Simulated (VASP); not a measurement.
**A VASP 6.6.1 single-point calculation on LaAs**

INCAR

```
LREAL = .FALSE.
NSW = 0
ISMEAR = 0
GGA = PE
ALGO = Fast
ENCUT = 520
IBRION = -1
LASPH = .TRUE.
ISIF = 2
PREC = Accurate
NELMIN = 4
SIGMA = 0.01
NELM = 51
LCHARG = .FALSE.
EDIFF = 1E-7
NBANDS = 15
LWAVE = .FALSE.
```

KPOINTS

```
KPOINTS created by Atomic Simulation Environment
0
Gamma
6 6 6
0 0 0
```

POSCAR

```
La As
 1.0000000000000000
    -0.0000000000000000    3.4001315533467720    3.4001315533467720
     3.4001315533467720    0.0000000000000000    3.4001315533467720
     3.4001315533467720    3.4001315533467720    0.0000000000000000
 La  As
   1   1
Cartesian
  0.0000000000000000  0.0000000000000000 -0.0000000000000000
  1.7000657766733860  1.7000657766733860  1.7000657766733860
```

The recommended PBE PAW datasets give the neutral cell 16 valence electrons.

Command

```
mpirun -np 1 vasp_std
```

OSZICAR

```
N       E                     dE             d eps       ncg     rms          rms(c)
DAV:   1     0.140577164524E+03    0.14058E+03   -0.56277E+03   480   0.126E+03
DAV:   2     0.494130648281E+01   -0.13564E+03   -0.12547E+03   631   0.189E+02
DAV:   3    -0.115389856346E+02   -0.16480E+02   -0.16143E+02   647   0.109E+02
DAV:   4    -0.123907813306E+02   -0.85180E+00   -0.84838E+00   896   0.184E+01
DAV:   5    -0.124077174308E+02   -0.16936E-01   -0.16910E-01   635   0.282E+00    0.389E+00
RMM:   6    -0.117440884262E+02    0.66363E+00   -0.15664E+00   764   0.651E+00    0.226E+00
RMM:   7    -0.117274631939E+02    0.16625E-01   -0.16206E+00   707   0.586E+00    0.109E+00
RMM:   8    -0.117484662220E+02   -0.21003E-01   -0.47919E-01   741   0.451E+00    0.649E-01
RMM:   9    -0.117298696578E+02    0.18597E-01   -0.18666E-01   693   0.283E+00    0.228E-01
RMM:  10    -0.117306440529E+02   -0.77440E-03   -0.25990E-02   883   0.744E-01    0.187E-01
...
RMM:  32    -0.117285382105E+02   -0.31713E-06   -0.33719E-06   698   0.844E-03    0.193E-03
RMM:  33    -0.117285384976E+02   -0.28714E-06   -0.29945E-06   680   0.772E-03    0.204E-03
RMM:  34    -0.117285387146E+02   -0.21694E-06   -0.23156E-06   684   0.738E-03    0.211E-03
RMM:  35    -0.117285389154E+02   -0.20088E-06   -0.21319E-06   672   0.683E-03    0.219E-03
RMM:  36    -0.117285390755E+02   -0.16001E-06   -0.16889E-06   661   0.633E-03    0.223E-03
RMM:  37    -0.117285392116E+02   -0.13612E-06   -0.14344E-06   645   0.588E-03    0.219E-03
RMM:  38    -0.117285393305E+02   -0.11892E-06   -0.11412E-06   633   0.569E-03    0.210E-03
RMM:  39    -0.117285394171E+02   -0.86623E-07   -0.10170E-06   623   0.545E-03    0.204E-03
RMM:  40    -0.117285394928E+02   -0.75654E-07   -0.78014E-07   604   0.501E-03
   1 F= -.11728539E+02 E0= -.11728539E+02  d E =-.280455E-21
```

Standard output (part)

```
POSCAR found type information on POSCAR LaAs
 POSCAR found :  2 types and       2 ions
 LDA part: xc-table for (Slater+PW92), standard interpolation
 POSCAR, INCAR and KPOINTS ok, starting setup
 WAVECAR not read
 entering main loop
WARNING in EDDRMM: call to ZHEGV failed, returncode =   8  4      5
```

From OUTCAR

```
k-points           NKPTS =     16   k-points in BZ     NKDIM =     16   number of bands    NBANDS=     15

   NELECT =      16.0000    total number of electrons

   dimension x,y,z NGX =    36 NGY =   36 NGZ =   36
   dimension x,y,z NGXF=    72 NGYF=   72 NGZF=   72

  energy-cutoff  :      520.00
  volume of cell :       78.62
      direct lattice vectors                 reciprocal lattice vectors
     0.000000000  3.400131553  3.400131553    -0.147053134  0.147053134  0.147053134
     3.400131553  0.000000000  3.400131553     0.147053134 -0.147053134  0.147053134
     3.400131553  3.400131553  0.000000000     0.147053134  0.147053134 -0.147053134

 k-points in reciprocal lattice and weights: KPOINTS created by Atomic Simulation Env
   0.00000000  0.00000000  0.00000000       0.005
   0.16666667  0.00000000  0.00000000       0.037
   0.33333333  0.00000000  0.00000000       0.037
   0.50000000  0.00000000  0.00000000       0.019
   0.16666667  0.16666667  0.00000000       0.028
   0.33333333  0.16666667  0.00000000       0.111
   0.50000000  0.16666667  0.00000000       0.111
  -0.33333333  0.16666667  0.00000000       0.111
   ...

 E-fermi :   3.2908

 k-point     1 :       0.0000    0.0000    0.0000
  band No.  band energies     occupation
      1     -28.8818      2.00000
      2     -12.5486      2.00000
      3     -12.5486      2.00000
      4     -12.5486      2.00000
      5      -5.7673      2.00000
      6       2.0766      2.00000
      7       2.0766      2.00000
      8       2.0766      2.00000
      9       4.7950      0.00000
     10       5.8470      0.00000
     11       5.8471      0.00000
     12       5.8477      0.00000
     13       5.9927      0.00000
     14       5.9928      0.00000
     15       5.9933      0.00000

 k-point     2 :       0.1667    0.0000    0.0000
  band No.  band energies     occupation
      1     -28.8790      2.00000
      2     -12.6156      2.00000
      3     -12.5561      2.00000
      4     -12.5561      2.00000
      5      -5.6377      2.00000
      6       1.8968      2.00000
      7       2.1822      2.00000
      8       2.1822      2.00000
      9       5.2275      0.00000
     10       5.7574      0.00000
     11       5.7574      0.00000
     12       5.8296      0.00000
     13       5.9488      0.00000
     14       5.9490      0.00000
     15       5.9942      0.00000

 k-point     3 :       0.3333    0.0000    0.0000
  band No.  band energies     occupation
      1     -28.8734      2.00000
      2     -12.7434      2.00000
      3     -12.5711      2.00000
      4     -12.5711      2.00000
      5      -5.3967      2.00000
      6       1.8909      2.00000
      7       2.3704      2.00000
      8       2.3704      2.00000
      9       5.5269      0.00000
     10       5.6978      0.00000
     11       5.6978      0.00000
     12       5.8016      0.00000
     13       5.9482      0.00000
     14       5.9482      0.00000
     15       5.9972      0.00000

 ...

  Total        0.0732034      0.0732034      0.0732034     -0.0000000     -0.0000000      0.0000000
  in kB        1.4918483      1.4918483      1.4918483     -0.0000000     -0.0000000      0.0000000
  external PRESSURE =       1.4918483 kB  Pullay stress =       0.0000000 kB

 POSITION                                       TOTAL-FORCE (eV/Angst)
 -----------------------------------------------------------------------------------
      0.00000      0.00000      0.00000        -0.000000     -0.000000     -0.000000
      1.70007      1.70007      1.70007         0.000000      0.000000      0.000000
 -----------------------------------------------------------------------------------
    total drift:                                0.000000      0.000000      0.000000

  FREE ENERGIE OF THE ION-ELECTRON SYSTEM (eV)
  ---------------------------------------------------
  free  energy   TOTEN  =       -11.7285394928 eV

  energy  without entropy=      -11.7285394928  energy(sigma->0) =      -11.72853949
```

It converged. Results: gap between bands v and c on the k mesh 1.46 eV; least direct gap on the k mesh 1.46 eV; pressure 0.1 GPa. Band v is the last that the valence electrons fill when counted band by band, and c is the next.

On sound settings PBE gives a gap of 1.46 eV on its mesh and a pressure of 0.1 GPa for the intended cell.

The run took about 85 s on one core of a shared host (Intel Xeon Platinum 8488C) and held 0.22 GiB at most.
